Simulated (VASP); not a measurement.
Set up this calculation in VASP 6.6.1, as the native input.

```yaml
Task: single point
Functional: PBE
Dispersion: D3(BJ)
Potentials_or_basis: VASP PAW PBE potentials, release 64 (Si, Sn_d, Cl)
Cutoff: 520 eV
k_mesh: 9 × 9 × 1
Occupations: gaussian, width 0.02 eV
Spin: no spin polarisation
Dipole_correction: yes
Further_INCAR_settings: ALGO = Fast; EDIFF = 1e-07; NBANDS = 24
```

The structure of SiSnCl2 lies in POSCAR:

```
SiSnCl2
1.0
    4.3476341018      0.0000000000      0.0000000000
   -2.1738170509      3.7651615785      0.0000000000
    0.0000000000      0.0000000000     34.5466666624
Si Sn Cl
1 1 2
Direct
    0.3333333333      0.6666666667      0.4738333606
    0.6666666667      0.3333333333      0.4521385565
    0.3333333333      0.6666666667      0.5343736929
    0.6666666667      0.3333333333      0.3841159881
```

The cell was built by a generator and needn't be a form met in nature.

One way to write it, as run:

INCAR

```
SYSTEM = SiSnCl2
  PREC = Accurate
  ENCUT = 520
  EDIFF = 1E-7
  ISMEAR = 0
  SIGMA = 0.02
  LREAL = .False.
  LASPH = .True.
  NELM = 100
  ALGO = Fast
  ISIF = 2
  LWAVE = .False.
  LCHARG = .False.
  LDIPOL = .True.
  IDIPOL = 3
  DIPOL = 0.5 0.5 0.461
  GGA = PE
  IVDW = 12
  NBANDS = 24
```

KPOINTS

```
regular mesh
0
Gamma
  9 9 1
  0 0 0
```

Potentials or basis: VASP PAW PBE potentials, release 64 (Si, Sn_d, Cl).

Run with:

```bash
$ cat potpaw_PBE.64/Si/POTCAR potpaw_PBE.64/Sn_d/POTCAR potpaw_PBE.64/Cl/POTCAR > POTCAR
$ mpirun -np 1 vasp_std > vasp.out
```

Results of the run:

```yaml
Largest_force: 0.045 eV/Å
Band_gap_on_the_k_mesh: 0.73 eV, direct
Dispersion_energy_per_atom: -0.151 eV
```

Caveat: spin-orbit coupling is left out, which moves the levels of the heavy elements.

Wall time 12 min on 1 thread of Intel(R) Xeon(R) Platinum 8259CL CPU @ 2.50GHz (Skylake/Cascade Lake) (shared host), peak memory 0.72 GiB.
